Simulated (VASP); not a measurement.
Input of a VASP 6.6.1 run:

File INCAR:

```
SYSTEM = Ni5C2
ALGO = Fast
EDIFF = 1E-7
ENCUT = 520
GGA = PE
ISIF = 2
ISMEAR = -1
ISPIN = 2
IVDW = 2
LASPH = .True.
LCHARG = .False.
LMAXMIX = 4
LORBIT = 11
LREAL = .False.
LWAVE = .False.
MAGMOM = 1 1 1 1 1 0 0
NBANDS = 42
NELM = 120
PREC = Accurate
SIGMA = 0.05
```

Contents of KPOINTS:

```
k-points
0
Gamma
  12 12 1
  0 0 0
```

Contents of POSCAR:

```
Ni5C2
1.0
    2.4920000000      0.0000000000      0.0000000000
   -1.2460000000      2.1581353062      0.0000000000
    0.0000000000      0.0000000000     24.3360000000
Ni C
5 2
Direct
    0.0000000000      0.0000000000      0.2670940171
    0.3333333333      0.6666666667      0.3506738988
    0.6666666667      0.3333333333      0.4342537804
    0.0000000000      0.0000000000      0.5178336621
    0.3333333333      0.6666666667      0.6014135437
    0.3333333333      0.6666666667      0.7329059829
    0.6666666667      0.3333333333      0.7329059829
```

Potentials or basis: VASP PAW PBE potentials, release 64 (Ni, C).

The run is started by

```sh
$ cat potpaw_PBE.64/Ni/POTCAR potpaw_PBE.64/C/POTCAR > POTCAR
$ mpirun -np 1 vasp_std > vasp.out
```

Task: Estimate the band gap on the k mesh.

Result: None (metal or under the smearing width).

Task: Predict the largest force.

Result: 0.456 eV/Å.

Forces on the atoms (eV/Å):
```
Ni   0.000  0.000  0.456
Ni   0.000  0.000  0.104
Ni   0.000  0.000  0.014
Ni   0.000  0.000 -0.068
Ni   0.000  0.000 -0.456
C    0.000  0.000 -0.082
C    0.000  0.000  0.033
```

Caveat: atom-pairwise D2, TS and ULG terms overbind metals.

The VASP run behind this (7 atoms in its input) took 9.9 min (wall time) on one MPI rank of Intel Xeon Platinum 8488C (Sapphire Rapids). The host was shared with other jobs.
